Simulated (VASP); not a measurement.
# BaCuPt (BaCuPt in the AlB2 type) (P-6m2) in VASP: a series of runs

The runs below take BaCuPt (BaCuPt in the AlB2 type) through single point, relaxation of cell and atoms, with PBE.

Everything below comes from runs of VASP 6.6.1. Logs are shortened: lines on timing, memory, paths and dates and some standing lists are left out, and cuts for length are marked.

## Step 1: The cell of the first run

The structure is hexagonal, space group P-6m2 (No. 187). The conventional cell has a = 4.397 Å, b = 4.397 Å, c = 4.526 Å, α = 90.00°, β = 90.00°, γ = 120.00°. Within 4.5 Å of Ba (site symmetry -6m2) lie 6 Pt at 3.40 Å and 6 Cu at 3.40 Å and 6 Ba at 4.40 Å. Cu (site symmetry -6m2) has 3 Pt at 2.54 Å within 3.4 Å. Within 3.4 Å of Pt (site symmetry -6m2) lie 3 Cu at 2.54 Å.

## Step 2: Single point, PBE

Contents of INCAR:

```
  ALGO = Normal
  EDIFF = 1E-6
  ENCUT = 520
  GGA = PE
  ISIF = 2
  ISMEAR = 0
  LASPH = T
  LCHARG = F
  LREAL = F
  LWAVE = F
  NBANDS = 22
  NELM = 80
  PREC = Accurate
  SIGMA = 0.1
```

Contents of KPOINTS:

```
k-points
0
Gamma
  9 9 6
```

Contents of POSCAR:

```
BaCuPt
1.0
    4.3968428214      0.0000000000      0.0000000000
   -2.1984214107      3.8077775798      0.0000000000
    0.0000000000      0.0000000000      4.5259124975
Ba Cu Pt
1 1 1
Direct
    0.0000000000      0.0000000000      0.0000000000
    0.3333333333      0.6666666667      0.5000000000
    0.6666666667      0.3333333333      0.5000000000
```

Potentials or basis: VASP PAW PBE potentials, release 64 (Ba_sv, Cu, Pt).

Command:

```
$ cat potpaw_PBE.64/Ba_sv/POTCAR potpaw_PBE.64/Cu/POTCAR potpaw_PBE.64/Pt/POTCAR > POTCAR
$ mpirun -np 1 vasp_std > vasp.out
```

OUTCAR:

```text
EDIFF = 1E-6
   ENCUT = 520
   GGA = PE
   ISIF = 2
   ISMEAR = 0
   LASPH = T
   LREAL = F
   NELM = 80
   PREC = Accurate

 ion  position               nearest neighbor table
   1  0.000  0.000  0.000-   2 3.40   3 3.40   2 3.40   3 3.40   3 3.40   3 3.40   2 3.40   2 3.40
                             3 3.40   3 3.40   2 3.40   2 3.40
   2  0.333  0.667  0.500-   3 2.54   3 2.54   3 2.54   1 3.40   1 3.40   1 3.40   1 3.40   1 3.40
                             1 3.40
   3  0.667  0.333  0.500-   2 2.54   2 2.54   2 2.54   1 3.40   1 3.40   1 3.40   1 3.40   1 3.40
                             1 3.40

  LATTYP: Found a hexagonal cell.
 ALAT       =     4.3968428214
 C/A-ratio  =     1.0293550808

  Lattice vectors:

 A1 = (   4.3968428214,   0.0000000000,   0.0000000000)
 A2 = (  -2.1984214107,   3.8077775798,   0.0000000000)
 A3 = (   0.0000000000,   0.0000000000,   4.5259124975)

Analysis of symmetry for initial positions (statically):
=====================================================================
 Subroutine PRICEL returns:
 Original cell was already a primitive cell.

 Routine SETGRP: Setting up the symmetry group for a
 hexagonal supercell.

 Subroutine GETGRP returns: Found 12 space group operations
 (whereof 12 operations were pure point group operations)
 out of a pool of 24 trial point group operations.

The static configuration has the point symmetry D_3h.

Analysis of symmetry for dynamics (positions and initial velocities):
=====================================================================
 Subroutine PRICEL returns:
 Original cell was already a primitive cell.

 Routine SETGRP: Setting up the symmetry group for a
 hexagonal supercell.

 Subroutine GETGRP returns: Found 12 space group operations
 (whereof 12 operations were pure point group operations)
 out of a pool of 24 trial point group operations.

The dynamic configuration has the point symmetry D_3h.

 Subroutine INISYM returns: Found 12 space group operations
 (whereof 12 operations are pure point group operations),
 and found     1 'primitive' translations

----------------------------------------------------------------------------------------

                                     Primitive cell

  volume of cell :      75.7737

  direct lattice vectors                    reciprocal lattice vectors
     4.396842821  0.000000000  0.000000000     0.227435922  0.131310191  0.000000000
[... 80 lines left out ...]
   ISTART =      0    job   : 0-new  1-cont  2-samecut
   ICHARG =      2    charge: 1-file 2-atom 10-const
   ISPIN  =      1    spin polarized calculation?
   LNONCOLLINEAR =      F non collinear calculations
   LSORBIT =      F    spin-orbit coupling
   LASPH  =      T    aspherical Exc in radial PAW
   ENCUT  =  520.0 eV  38.22 Ry    6.18 a.u.   8.18  8.18  8.42*2*pi/ulx,y,z
   NELM   =     80;   NELMIN=  2; NELMDL= -5     # of ELM steps
   EDIFF  = 0.1E-05   stopping-criterion for ELM
   LREAL  =      F    real-space projection
   EDIFFG = 0.1E-04   stopping-criterion for IOM
   NSW    =      0    number of steps for IOM
   IBRION =     -1    ionic relax: 0-MD 1-quasi-New 2-CG
   NFREE  =      0    steps in history (QN), initial steepest desc. (CG)
   ISIF   =      2    stress and relaxation
   ISYM   =      2    0-nonsym 1-usesym 2-fastsym
   POTIM  = 0.5000    time-step for ionic-motion
   TEBEG  =    0.0;   TEEND  =   0.0 temperature during run
   PSTRESS=    0.0 pullay stress
   NELECT =      31.0000    total number of electrons
   NUPDOWN=      -1.0000    fix difference up-down
   EMIN   =  10.00;   EMAX   =-10.00  energy-range for DOS
   EFERMI =   0.00;   METHOD = LEGACY
   ISMEAR =     0;   SIGMA  =   0.10  broadening in eV -4-tet -1-fermi 0-gaus
   EFERMI_NEDOS =   21; number of points for ismear=-14 and -15
   IALGO  =     38    algorithm
   IMIX   =      4    mixing-type and parameters
     AMIX     =   0.40;   BMIX     =  1.00
     AMIX_MAG =   1.60;   BMIX_MAG =  1.00
  volume/ion in A,a.u.               =      25.26       170.45
  Fermi-wavevector in a.u.,A,eV,Ry     =   1.215316  2.296614 20.095706  1.476993
  Thomas-Fermi vector in A             =   2.350707
   LORBIT       =      0    0 simple, 1 ext, 2 COOP (PROOUT), +10 PAW based schemes
   GGA     = PE    functional components
   LHFCALC =     F    Hartree Fock is set to
   AEXX    =    0.0000 exact exchange contribution
   IVDW    =     0    specifies the selected vdW correction
   LEPSILON=     F    determine dielectric tensor
   LRPA    =     F    only Hartree local field effects (RPA)
 non-spin polarized calculation
 Gauss-broadening in eV      SIGMA  =   0.10
  energy-cutoff  :      520.00
  volume of cell :       75.77
 maximum number of plane-waves:      2063
 NGX is ok and might be reduce to    36
   NGX = 17   NGY = 17   NGZ = 17

 number of electron      30.9999995 magnetization

 Free energy of the ion-electron system (eV)
  ---------------------------------------------------
  ext. energy  EPLUGINS =         0.00000000
  ---------------------------------------------------
  free energy    TOTEN  =       -13.04697441 eV

  energy without entropy =      -13.04022100  energy(sigma->0) =      -13.04359771

 E-fermi :   4.4189     XC(G=0): -10.0360

 val. band max:        4.4004629570   @ k =   0.3333   0.1111   0.0000
 cond. band min:       4.5067099742   @ k =   0.3333   0.1111   0.5000
 fundamental gap:      0.1062470171
 Fermi energy:         4.4189271182

 k-point     1 :       0.0000    0.0000    0.0000
  band No.  band energies     occupation
      1     -23.1328      2.00000
      2      -8.2545      2.00000
      3      -8.2467      2.00000
      4      -8.2467      2.00000
      5      -1.4867      2.00000
      6       1.0327      2.00000
[... 589 lines left out ...]
     21      10.0573      0.00000
     22      10.1765      0.00000

 [... further k-points ...]
[... 5 lines left out ...]
  --------------------------------------------------------------------------------------
  -------------------------------------------------------------------------------------
  Total        0.3375237      0.3375237      0.3495386      0.0000000     -0.0000000      0.0000000
  in kB        7.1366787      7.1366787      7.3907252      0.0000000     -0.0000000      0.0000000
  external PRESSURE =       7.2213608 kB  Pullay stress =       0.0000000 kB

 VOLUME and BASIS-vectors are now :
 -----------------------------------------------------------------------------
  energy-cutoff  :      520.00
  volume of cell :       75.77
      direct lattice vectors                 reciprocal lattice vectors
     4.396842821  0.000000000  0.000000000     0.227435922  0.131310191  0.000000000
    -2.198421411  3.807777580  0.000000000     0.000000000  0.262620381  0.000000000
     0.000000000  0.000000000  4.525912498     0.000000000  0.000000000  0.220949919

 POSITION                                       TOTAL-FORCE (eV/Angst)
 -----------------------------------------------------------------------------------
      0.00000      0.00000      0.00000        -0.000000      0.000000      0.000000
     -0.00000      2.53852      2.26296        -0.000000      0.000000      0.000000
      2.19842      1.26926      2.26296         0.000000      0.000000      0.000000
 -----------------------------------------------------------------------------------
    total drift:                                0.000002     -0.000001     -0.000000

  FREE ENERGIE OF THE ION-ELECTRON SYSTEM (eV)
  ---------------------------------------------------
  free  energy   TOTEN  =       -13.0469744103 eV

  energy  without entropy=      -13.0402210036  energy(sigma->0) =      -13.04359771
```

OSZICAR:

```text
N       E                     dE             d eps       ncg     rms          rms(c)
DAV:   1     0.237153643289E+03    0.23715E+03   -0.13684E+04  2112   0.150E+03
DAV:   2     0.534280851122E+01   -0.23181E+03   -0.21399E+03  2370   0.333E+02
DAV:   3    -0.140193264317E+02   -0.19362E+02   -0.17757E+02  2764   0.988E+01
DAV:   4    -0.147403217217E+02   -0.72100E+00   -0.71825E+00  2972   0.166E+01
DAV:   5    -0.147606473303E+02   -0.20326E-01   -0.20313E-01  2906   0.258E+00    0.152E+01
DAV:   6    -0.185090231626E+02   -0.37484E+01   -0.74528E+01  2608   0.196E+02    0.130E+01
DAV:   7    -0.135420446879E+02    0.49670E+01   -0.14437E+01  2436   0.653E+01    0.468E+00
DAV:   8    -0.130437073790E+02    0.49834E+00   -0.20960E+00  2872   0.388E+01    0.167E+00
DAV:   9    -0.130906948510E+02   -0.46987E-01   -0.52607E-01  3470   0.154E+01    0.176E+00
DAV:  10    -0.130472892970E+02    0.43406E-01   -0.33513E-01  3210   0.176E+01    0.466E-01
DAV:  11    -0.130467278438E+02    0.56145E-03   -0.23788E-02  3296   0.371E+00    0.121E-01
DAV:  12    -0.130472137185E+02   -0.48587E-03   -0.23792E-03  3168   0.998E-01    0.146E-01
DAV:  13    -0.130469676360E+02    0.24608E-03   -0.13798E-03  3046   0.105E+00    0.112E-02
DAV:  14    -0.130469792106E+02   -0.11575E-04   -0.85413E-05  2600   0.603E-02    0.163E-02
DAV:  15    -0.130469747324E+02    0.44782E-05   -0.16911E-05  2994   0.111E-01    0.387E-03
DAV:  16    -0.130469744103E+02    0.32211E-06   -0.20848E-06  1602   0.416E-02
   1 F= -.13046974E+02 E0= -.13043598E+02  d E =-.675341E-02
```

stdout:

```text
POSCAR found type information on POSCAR BaCuPt
 POSCAR found :  3 types and       3 ions
 scaLAPACK will be used
 LDA part: xc-table for (Slater+PW92), standard interpolation
 POSCAR, INCAR and KPOINTS ok, starting setup
 FFT: planning ... GRIDC
 FFT: planning ... GRID_SOFT
 FFT: planning ... GRID
 WAVECAR not read
 entering main loop
```

Run time: 1.9 min. Hardware: 1 thread of Intel Xeon Platinum 8259CL at 2.50GHz (Skylake/Cascade Lake), shared host; peak memory 0.27 GiB.

What came out:

```yaml
Free_energy: -13.0470 eV
Pressure: 0.7 GPa
```

Levels at points of the mesh, in eV from the Fermi level:
```csv
k point,band 13,band 14,band 15,band 16,band 17,band 18,band 19,band 20
"(0.00, 0.00, 0.00)",-1.95,-1.74,-1.74,2.08,2.08,2.12,3.10,5.29
"(0.00, 0.00, 0.50)",-1.59,-1.58,-1.58,-1.52,3.86,3.86,4.36,4.36
```

Caveat: spin-orbit coupling is left out, which moves the levels of the heavy elements.

## Step 3: Relaxation of cell and atoms, PBE

Contents of INCAR:

```
SYSTEM = BaCuPt
PREC = Accurate
ENCUT = 600
EDIFF = 1E-6
ISMEAR = 0
SIGMA = 0.1
LREAL = .False.
LASPH = .True.
NELM = 80
ALGO = Fast
ISIF = 3
LWAVE = .False.
LCHARG = .False.
GGA = PE
IBRION = 2
NSW = 100
EDIFFG = -0.005
```

Contents of KPOINTS:

```
regular mesh
0
Gamma
  9 9 6
  0 0 0
```

POSCAR is that of step 2.

Potentials or basis: VASP PAW PBE potentials, release 64 (Ba_sv, Cu, Pt).

Command:

```
$ cat potpaw_PBE.64/Ba_sv/POTCAR potpaw_PBE.64/Cu/POTCAR potpaw_PBE.64/Pt/POTCAR > POTCAR
$ mpirun -np 1 vasp_std > vasp.out
```

Run time: 15 min. Hardware: 1 thread of Intel Xeon Platinum 8259CL at 2.50GHz (Skylake/Cascade Lake), shared host; peak memory 0.31 GiB.

The run converged. Its results:

```yaml
Free_energy: -13.0491 eV
Relaxed_volume: 25.55 Å³/atom
Relaxed_cell: a = 4.408 Å, b = 4.408 Å, c = 4.556 Å, α = 90.00°, β = 90.00°, γ = 120.00°
Space_group_after_relaxing_to_0.05_Å: P-6m2 (No. 187)
Energy_gained_by_relaxing: 0.6 meV/atom
Ionic_steps: 17
Pressure_after_relaxing: 0.0 GPa
```

The path:
| step | energy change (eV) | largest force (eV/Å) | pressure (GPa) | volume (Å³) |
| --- | --- | --- | --- | --- |
| 1 | 0.0000 | 0.0000 | 0.69 | 75.77 |
| 2 | -0.0015 | 0.0000 | -0.35 | 76.97 |
| 3 | -0.0018 | 0.0000 | 0.03 | 76.62 |
| 4 | -0.0018 | 0.0000 | 0.04 | 76.65 |
| 5 | -0.0017 | 0.0000 | -0.08 | 76.81 |
| 6 | -0.0018 | 0.0000 | -0.06 | 76.70 |
| 7 | -0.0018 | 0.0000 | -0.10 | 76.67 |
| 8 | -0.0019 | 0.0000 | 0.12 | 76.50 |
| 9 | -0.0019 | 0.0000 | 0.11 | 76.57 |
| 10 | -0.0019 | 0.0000 | 0.15 | 76.59 |
| 11 | -0.0019 | 0.0000 | 0.04 | 76.63 |
| 12 | -0.0019 | 0.0000 | -0.09 | 76.61 |
| 13 | -0.0019 | 0.0000 | -0.10 | 76.60 |
| 14 | -0.0019 | 0.0000 | 0.07 | 76.59 |
| 15 | -0.0019 | 0.0000 | -0.02 | 76.62 |
| 16 | -0.0019 | 0.0000 | 0.08 | 76.63 |
| 17 | -0.0019 | 0.0000 | 0.01 | 76.65 |

Final structure:
```xyz
3
Lattice="4.4075 0.0000 0.0000 -2.2038 3.8170 0.0000 0.0000 0.0000 4.5562" Properties=species:S:1:pos:R:3 pbc="T T T"
Ba    0.0000    0.0000    0.0000
Cu    0.0000    2.5447    2.2781
Pt    2.2038    1.2723    2.2781
```

Levels at points of the mesh, in eV from the Fermi level:
```
           k point  band 14  band 15  band 16  band 17  band 18  band 19
(0.00, 0.00, 0.00)    -1.72    -1.72     2.08     2.08     2.10     3.04
(0.00, 0.00, 0.50)    -1.57    -1.57    -1.51     3.82     3.82     4.34
```

Caveat: spin-orbit coupling is left out, which moves the levels of the heavy elements.
